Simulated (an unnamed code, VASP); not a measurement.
# PtSeS in two plane-wave programs, part 2 of 3

Wanted: the spread between two codes on one cell, functional and k mesh. The cell is taken from a series of runs on this material, whose earlier steps may have relaxed, scaled, displaced or heated it; both programs get it as it stands.

VASP 6.6.1 and the unnamed code.

So far: The structure; VASP: zone-centre phonons, PBEsol, pair 1.

## Step 3: unnamed code: zone-centre phonons, PBEsol, pair 1

Level of this step: the unnamed code beside VASP: Kohn-Sham DFT, plane waves, PBEsol (unnamed code).

The unnamed code runs on its PAW soft_1 files.

The same cell, functional and mesh now go to the unnamed code, which takes its cutoff from its data sets.

The input, input.yaml:

```yaml
crystal:
  lattice:
    - [3.507502211, 0.0, 0.0]
    - [-1.7537511055, 3.0375860185, 0.0]
    - [0.0, 0.0, 30.0]
  atoms:
    - { symbol: Pt, position: [0.0, 0.0, 0.3338955698] }
    - { symbol: S, position: [0.3333333333, 0.6666666667, 0.3755369177] }
    - { symbol: Se, position: [0.6666666667, 0.3333333333, 0.2872341793] }
  periodic: [true, true, false]
kpoints:
  mp_grid: { grid: [9, 9, 1] }
hamiltonian:
  xc: pbesol
  pseudopotentials: { kind: paw, paw: { folder: soft_1 }, xc_functional: pbe }
scf:
  occupations: { method: fixed }
output:
  eigenvalues: true
phonons:
  method: dfpt
```

Started as:

```console
> dft run input.yaml --threads 4 --pin off --max-ram 16384MiB --backend cpu --events-out ev --progress --plain --runs-dir out
```

Numbers of over 12 decimals in the logs are rounded to 6 here.

The log of the run:

```text
Engine: dft, aarch64-unknown-linux-gnu
Pseudopotentials: kind: paw
Pseudopotential: Pt, paw, valence charge 18, recommended cutoff 420 eV (normal), soft_1/Pt.paw
Pseudopotential: S, paw, valence charge 6, recommended cutoff 420 eV (normal), soft_1/S.paw
Pseudopotential: Se, paw, valence charge 16, recommended cutoff 420 eV (normal), soft_1/Se.paw
Functional definition: PBEsol
  exchange = pbesol_x
  correlation = pbesol_c
Crystal: 3 atoms, lattice volume = 319.630 Å³
Basis set: ecut = 420 eV, 6215 PW (Γ), exchange–correlation on 48×48×432 points (8 copies of the dense FFT grid, shifted against one another)
Bands: 24, of which v1, the nominal top of the filled ones, is band 20 counted from 1 (19 counted from 0)
Symmetry: 6 space group operations
k-points: 25 of 81 (irreducible under 2 space group operations, time reversal used)
Non-local potential: Pt, projectors of the file, l = 0: 3, l = 1: 2, l = 2: 2, l = 3: 1
Non-local potential: S, projectors of the file, l = 0: 2, l = 1: 2, l = 2: 1
Non-local potential: Se, projectors of the file, l = 0: 2, l = 1: 2, l = 2: 3, l = 3: 1
PAW form: soft (Blöchl's): semilocal exchange-correlation on the pseudo side does not see the compensation charge
PAW frozen core: Pt, regenerated for the run's functional, and the local potential with it (the file was generated under x = pbe(κ = 0.804, μ = 0.219515), c = pbe(β = 0.066725))
PAW frozen core: S, regenerated for the run's functional, and the local potential with it (the file was generated under x = pbe(κ = 0.804, μ = 0.219515), c = pbe(β = 0.066725))
PAW frozen core: Se, regenerated for the run's functional, and the local potential with it (the file was generated under x = pbe(κ = 0.804, μ = 0.219515), c = pbe(β = 0.066725))
PAW one-centre angular grid: Pt, 590 points (default); XC on 64 Gauss nodes
PAW one-centre angular grid: S, 110 points (default); XC on 64 Gauss nodes
PAW one-centre angular grid: Se, 590 points (default); XC on 64 Gauss nodes
Initial density: superposition of atomic densities (neutral atoms: chi_scale 0, normalization atom)
Initial wavefunctions: pseudopotential atomic-orbital guess
Functional: x = pbesol(κ = 0.804, μ = 0.123457), c = pbesol(β = 0.046)
SCF iter   1: F=—  HF=-18696.635943 eV  |F-HF|=—  |Δ(HF+E_count)|=         —  Δρ=3.85e-2  dr2=5.43e0  ethr=3.10e-3  ⟨swp⟩=7.1  Hψ=3215  notcnv=0  defer=49
preconditioner: auto → Resta (q_TF=auto, 1.930 Å⁻¹)  ε∞=2.1  [insulator: Δε(μ)=1.672 eV  Ē_g=9.252 eV  n_scr=18 (ndim 8)  ℏωp=9.7 eV  f_vac=0.784  ε∞_Penn≈2.1  vacuum switching on, ρ_ref=6.2e-3 e/Å³]
SCF iter   2: F=—  HF=-18696.182612 eV  |F-HF|=—  |Δ(HF+E_count)|=   4.53e-1  Δρ=2.27e-2  dr2=3.78e0  ethr=3.10e-3  ⟨swp⟩=5.0  Hψ=1835  notcnv=0  defer=50
SCF iter   3: F=—  HF=-18695.584399 eV  |F-HF|=—  |Δ(HF+E_count)|=   5.98e-1  Δρ=9.51e-3  dr2=5.38e-1  ethr=3.10e-3  ⟨swp⟩=4.0  Hψ=1370  notcnv=0  defer=50
SCF iter   4: F=—  HF=-18695.567347 eV  |F-HF|=—  |Δ(HF+E_count)|=   1.71e-2  Δρ=7.13e-3  dr2=3.61e-1  ethr=1.35e-3  ⟨swp⟩=4.0  Hψ=1160  notcnv=0  defer=50
SCF iter   5: F=—  HF=-18695.539080 eV  |F-HF|=—  |Δ(HF+E_count)|=   2.83e-2  Δρ=2.53e-3  dr2=5.69e-2  ethr=9.02e-4  ⟨swp⟩=2.2  Hψ=790  notcnv=0  defer=50
SCF iter   6: F=—  HF=-18695.534177 eV  |F-HF|=—  |Δ(HF+E_count)|=   4.90e-3  Δρ=3.63e-4  dr2=6.29e-4  ethr=1.42e-4  ⟨swp⟩=3.1  Hψ=1002  notcnv=0  defer=50
SCF iter   7: F=—  HF=-18695.534658 eV  |F-HF|=—  |Δ(HF+E_count)|=   4.81e-4  Δρ=2.94e-4  dr2=3.66e-4  ethr=1.57e-6  ⟨swp⟩=3.6  Hψ=1546  notcnv=0  defer=50
SCF iter   8: F=—  HF=-18695.534559 eV  |F-HF|=—  |Δ(HF+E_count)|=   9.81e-5  Δρ=1.19e-4  dr2=5.65e-5  ethr=9.16e-7  ⟨swp⟩=3.4  Hψ=1263  notcnv=0  defer=50
SCF iter   9: F=—  HF=-18695.534549 eV  |F-HF|=—  |Δ(HF+E_count)|=   1.02e-5  Δρ=1.84e-5  dr2=1.84e-6  ethr=1.41e-7  ⟨swp⟩=3.3  Hψ=1344  notcnv=0  defer=50
SCF iter  10: F=—  HF=-18695.534641 eV  |F-HF|=—  |Δ(HF+E_count)|=   9.13e-5  Δρ=5.09e-6  dr2=7.08e-8  ethr=4.60e-9  ⟨swp⟩=3.5  Hψ=1337  notcnv=0  defer=49
SCF iter  11: F=—  HF=-18695.534641 eV  |F-HF|=—  |Δ(HF+E_count)|=   3.29e-8  Δρ=1.64e-6  dr2=1.58e-8  ethr=1.77e-10  ⟨swp⟩=3.5  Hψ=1441  notcnv=0  defer=49
SCF iter  12: F=—  HF=-18695.534641 eV  |F-HF|=—  |Δ(HF+E_count)|=  2.18e-10  Δρ=8.01e-7  dr2=1.37e-8  ethr=3.94e-11  ⟨swp⟩=2.9  Hψ=1184  notcnv=0  defer=49
SCF iter  13: F=—  HF=-18695.534641 eV  |F-HF|=—  |Δ(HF+E_count)|=  8.26e-10  Δρ=3.92e-7  dr2=2.05e-9  ethr=3.43e-11  ⟨swp⟩=2.9  Hψ=843  notcnv=0  defer=49
SCF iter  14: F=—  HF=-18695.534641 eV  |F-HF|=—  |Δ(HF+E_count)|=  2.84e-10  Δρ=1.39e-7  dr2=1.44e-10  ethr=5.12e-12  ⟨swp⟩=2.5  Hψ=878  notcnv=0  defer=49
SCF iter  15: F=-18695.534641 eV  HF=-18695.534641 eV  |F-HF|=1.09e-10  |Δ(HF+E_count)|=  5.13e-10  Δρ=3.81e-8  dr2=5.20e-12  ethr=1.00e-12  ⟨swp⟩=24.2  Hψ=6410  notcnv=0
SCF 1 converged in 15 iterations: F = -18695.534641 eV  dr2 = 5.20e-12
  greatest PAW one-centre occupation: 1.000 electrons in one spin orbital (limit 2), on the Pt atom at site 0 (counted from 0), in its partial waves of l = 0
DFPT response loops at Γ: preconditioner auto → none (the input reference at scf.mixing.eps_inf says where Resta's filter doesn't serve); β = 0.50; Broyden in place of MSR1
SCF converged after 15 iterations
Free energy (F): -18695.534641 eV
Harris-Foulkes:  -18695.534641 eV  (|F-HF|=1.09e-10)
Internal energy: -18695.534641 eV  (E = F + TS)
E sigma→0 (E₀):  -18695.534641 eV
Fermi energy:    -5.848219 eV
--- Per-component energies (eV) ---
  E_band       = -1334.413290
  E_kinetic    = 813.671763
  E_local      = -90123.842549  (includes V_loc(G=0)·N_el)
  E_nonlocal   = -111.108856
  E_hartree    = 44525.256696
  E_xc         = -403.852329
  E_vxc        = -444.124788  (∫ρ·V_xc dr)
  E_paw        = -12024.573604  (= ΣΔE_a)
  E_vpaw       = -519.522915  (= ΣTr[D̂ρ^β])
  E_aug_tail   = 0.000745  (compensation charges beyond the density's cutoff)
  E_ewald      = 38627.556060
  E_core_change = 1.357432  (= ΣΔE_core)
  E_smearing   = -0.000000  (= −TS)
  E_closure    = 0.000000  (closes the sum)
  Σ components = -18695.534641   (vs F -18695.534641, Δ=0.00e0)
--- Band table (eV; the first three rows and the last of 25) ---
  k-point 0: bands = [... 16 lower, -7.4336, -6.7258, -5.8822, -5.8822, -2.6659, -2.6659, -1.0652, -0.2771]
  k-point 1: bands = [... 16 lower, -7.6898, -6.6810, -5.9040, -5.8482, -3.5030, -2.8807, -0.7368, 0.0321]
  k-point 2: bands = [... 16 lower, -8.2003, -6.5681, -6.1015, -6.0118, -4.3461, -3.1416, -0.0727, 0.4419]
  k-point 24: bands = [... 16 lower, -8.0520, -7.7817, -7.1969, -6.1354, -4.3941, -3.3756, 0.5668, 1.1274]
--- Phonons (Γ-DFPT): 6 representative perturbations + reference, on 25 of 81 k-points (Σ response iterations 31) ---
  k mesh reduced under 2 symmetry operations, with k and −k counted as one. Each operation leaves every solved perturbation unchanged. A smaller set is not used because it would not reduce the number of displacements times k-points to solve
  ASR residual: 1.274e-4 → 0.000e0 eV/Å²; symmetrization residual: 2.163e-5 eV/Å²
  ASR residual per site (eV/Å²): 1.27e-4 2.75e-5 1.24e-5
  Γ frequencies (cm⁻¹): 0.00 0.00 0.00 210.48 210.48 224.90 311.83 311.83 328.83
  non-analytic LO–TO correction: not included (Born effective charges unavailable; polar crystals: no LO–TO splitting at Γ)
```

It took 40 s on 4 threads of Arm Neoverse V2, shared host; peak memory 1.1 GiB.

Reading the cycles: dr2 is the Hartree energy of the density residual (eV), the measure of convergence; HF is the Harris–Foulkes estimate of the energy, which meets the free energy F at convergence.

## Step 4: Side by side

Known differences besides the potentials themselves: fixed occupations in the unnamed code, narrow Gaussian smearing in VASP; the unnamed code cuts the interaction across the vacuum, VASP repeats the sheet without a dipole correction; the data sets hold 40 valence electrons in the unnamed code (on its PAW soft_1 files) and 22 in VASP; the cutoff is 420 eV in the unnamed code and 500 eV in VASP; the unnamed code makes its cores anew for this functional, VASP keeps those of its PBE data sets. Total energies have different zeros and are not compared.

The two programs side by side:

```
                  quantity  unnamed  VASP  difference
optical mode 1 to 2 (cm⁻¹)   210.5  211.1     -0.28 %
     optical mode 3 (cm⁻¹)   224.9  226.0     -0.51 %
optical mode 4 to 5 (cm⁻¹)   311.8  311.9     -0.02 %
     optical mode 6 (cm⁻¹)   328.8  329.1     -0.10 %
```

Modes are paired by rising frequency, not by their patterns, so a pair may set unlike modes beside each other; they are those without the splitting of longitudinal modes. Where the cell holds vacuum, a pressure given here is an average over it and none of the material.

## Step 5: VASP: zone-centre phonons, PBEsol, pair 2

Second derivatives magnify differences that forces hide, and they need a tight electronic threshold.

The input, INCAR:

```
SYSTEM = PtSeS
PREC = Accurate
ENCUT = 500
EDIFF = 1E-08
NELM = 120
ISMEAR = 0
SIGMA = 0.01
LREAL = .FALSE.
ALGO = Normal
GGA = PS
NBANDS = 17
LASPH = .TRUE.
LORBIT = 11
LWAVE = .FALSE.
LCHARG = .FALSE.
ISIF = 2
IBRION = 8
GGA_COMPAT = .FALSE.
EFERMI = MIDGAP
NELMDL = -8
KPAR = 2
```

The input, POSCAR:

```
PtSeS
1.0
    3.5436620276      0.0000000000      0.0000000000
   -1.7718310138      3.0689013383      0.0000000000
    0.0000000000      0.0000000000     30.0000000000
Pt S Se
1 1 1
Direct
    0.0000000000      0.0000000000      0.3338279354
    0.3333333333      0.6666666667      0.3748248093
    0.6666666667      0.3333333333      0.2880139221
```

The input, KPOINTS:

```
Automatic mesh
0
Gamma
9 9 1
0 0 0
```

The projector-augmented-wave data sets are Pt, S and Se (PBE family, release 64).

Started as:

```console
> mpirun -np 2 vasp_std
```

The log of the run:

```text
[banner, memory and clock lines left out]
running    2 mpi-ranks, on    1 nodes
[...]
[... a notice as in an earlier step ...]

 LDA part: xc-table for (Slater+PW92), standard interpolation
 POSCAR, INCAR and KPOINTS ok, starting setup
[...]
entering main loop
       N       E                     dE             d eps       ncg     rms          rms(c)
DAV:   1     0.177294955055E+03    0.17729E+03   -0.68154E+03   408   0.885E+02
DAV:   2     0.213643668775E+01   -0.17516E+03   -0.16636E+03   679   0.166E+02
DAV:   3    -0.171272295485E+02   -0.19264E+02   -0.19169E+02   534   0.698E+01
DAV:   4    -0.174273015476E+02   -0.30007E+00   -0.29950E+00   560   0.106E+01
[...]
DAV:  30    -0.162790631702E+02   -0.22474E-07    0.28769E-10   443   0.309E-05    0.158E-05
DAV:  31    -0.162790631854E+02   -0.15178E-07    0.32016E-10   414   0.258E-05    0.119E-05
DAV:  32    -0.162790631914E+02   -0.60606E-08    0.34940E-10   423   0.199E-05
   1 F= -.16279063E+02 E0= -.16279063E+02  d E =0.000000E+00
[...]
RMM:   9    -0.735251702500E-01    0.26509E-07   -0.27685E-08  2553   0.805E-05    0.352E-05
RMM:  10    -0.735251280712E-01    0.42179E-07   -0.37134E-08  2456   0.616E-05    0.874E-06
RMM:  11    -0.735251325741E-01   -0.45029E-08   -0.61923E-09  2618   0.218E-05    0.434E-06
 first order change of Fermi-energy   0.23804E-03
 force on displaced ion       3 direction 1 :  -9.806  -0.000  -0.001
 Linear response progress:
  Degree of freedom:   6/  6
       N       E                     dE             d eps       ncg     rms          rms(c)
RMM:   1    -0.120068664064E+00   -0.12007E+00    0.55664E-02   930   0.146E+00
RMM:   2    -0.119514704558E+00    0.55396E-03   -0.22219E-03   661   0.256E-01    0.192E-01
RMM:   3    -0.119306780454E+00    0.20792E-03   -0.22623E-04   736   0.736E-02    0.117E-01
RMM:   4    -0.119284180954E+00    0.22599E-04   -0.23097E-04   745   0.662E-02    0.519E-02
[...]
RMM:  17    -0.119262874095E+00   -0.12750E-07   -0.11836E-07   775   0.312E-05    0.418E-06
RMM:  18    -0.119262886366E+00   -0.12271E-07   -0.97290E-08   770   0.275E-05    0.205E-06
RMM:  19    -0.119262895747E+00   -0.93812E-08   -0.84518E-08   715   0.160E-05    0.181E-06
 first order change of Fermi-energy  -0.37094E+00
 force on displaced ion       3 direction 3 :   0.000   0.000 -11.046
 Linear response finished
```

From OUTCAR (step 5):

```text
  Total        1.3952754      1.3952754     -0.0282417      0.0000000      0.0000000      0.0000000
  in kB        6.8519477      6.8519477     -0.1386902      0.0000000      0.0000000      0.0000000
  external PRESSURE =       4.5217351 kB  Pullay stress =       0.0000000 kB

 POSITION                                       TOTAL-FORCE (eV/Angst)
 -----------------------------------------------------------------------------------
      0.00000      0.00000     10.01484        -0.000000     -0.000000      0.025774
     -0.00000      2.04593     11.24474        -0.000000      0.000000     -0.015956
      1.77183      1.02297      8.64042         0.000000     -0.000000     -0.009818
 -----------------------------------------------------------------------------------
    total drift:                               -0.000000     -0.000000     -0.000098

[... 1 part as in an earlier step ...]

[... 1 further part left out ...]
```

## Step 6: unnamed code: zone-centre phonons, PBEsol, pair 2

The same cell, functional and mesh now go to the unnamed code, which takes its cutoff from its data sets.

The cell is taken from a series of runs on this material, whose earlier steps may have relaxed, scaled, displaced or heated it; both programs get it as it stands.

input.yaml, the sections that differ from step 3:

```yaml
crystal:
  lattice:
    - [3.5436620276, 0.0, 0.0]
    - [-1.7718310138, 3.0689013383, 0.0]
    - [0.0, 0.0, 30.0]
  atoms:
    - { symbol: Pt, position: [0.0, 0.0, 0.3338279354] }
    - { symbol: S, position: [0.3333333333, 0.6666666667, 0.3748248093] }
    - { symbol: Se, position: [0.6666666667, 0.3333333333, 0.2880139221] }
  periodic: [true, true, false]
# kpoints, hamiltonian, scf, output, phonons: as in step 3
```

Started as:

```console
> dft run input.yaml --threads 4 --pin off --max-ram 16384MiB --backend cpu --events-out ev --progress --plain --runs-dir out
```

The log of the run:

```text
[...]
Crystal: 3 atoms, lattice volume = 326.254 Å³
Basis set: ecut = 420 eV, 6311 PW (Γ), exchange–correlation on 48×48×432 points (8 copies of the dense FFT grid, shifted against one another)
Bands: 24, of which v1, the nominal top of the filled ones, is band 20 counted from 1 (19 counted from 0)
Symmetry: 6 space group operations
k-points: 25 of 81 (irreducible under 2 space group operations, time reversal used)
[...]
k-point 2: bands = [... 16 lower, -8.1796, -6.5234, -6.1113, -6.1043, -4.3823, -3.1854, -0.0998, 0.3496]
  k-point 24: bands = [... 16 lower, -8.1158, -7.7429, -7.2335, -6.1548, -4.3708, -3.4549, 0.5257, 1.0945]
[...]
ASR residual: 6.472e-5 → 0.000e0 eV/Å²; symmetrization residual: 1.838e-5 eV/Å²
  ASR residual per site (eV/Å²): 6.47e-5 6.67e-6 5.95e-5
  Γ frequencies (cm⁻¹): 0.00 0.00 0.00 210.42 210.42 224.96 306.87 306.87 326.19
[...]
[key lines of the parts left out:]
SCF converged after 15 iterations
Free energy (F): -18695.571371 eV
Fermi energy:    -5.940927 eV
```

Elapsed: 43 s, on 4 threads of Arm Neoverse V2, shared host; peak memory 1.1 GiB.

## Step 7: Differences

What differs besides the data sets and the points named for the pairs above, as far as they apply: the data sets hold 40 valence electrons in the unnamed code (on its PAW soft_1 files) and 22 in VASP. Total energies have different zeros and are not compared.

The two programs side by side:

```
                  quantity  unnamed  VASP  difference
optical mode 1 to 2 (cm⁻¹)   210.4  211.0     -0.27 %
     optical mode 3 (cm⁻¹)   225.0  226.0     -0.44 %
optical mode 4 to 5 (cm⁻¹)   306.9  306.8     +0.01 %
     optical mode 6 (cm⁻¹)   326.2  326.4     -0.06 %
```

Modes are paired by rising frequency, not by their patterns, so a pair may set unlike modes beside each other; they are those without the splitting of longitudinal modes. Where the cell holds vacuum, a pressure given here is an average over it and none of the material.

(Part 2 of 3 ends here.)

[Lines on the potential files, build, host, timing and source positions are cut from VASP's logs without a mark.]

[Logs are printed without paths, hosts, clocks, repeated set-up lines and the standing remarks that a program may print on its own settings, such as how far it seeks lower states.]

[Hosts, paths, dates, database ids (printed as entryN), source tags and the programs' standing remarks are cut or masked in the printed files.]

[VASP runs that did not converge can be left out without a line of their own.]
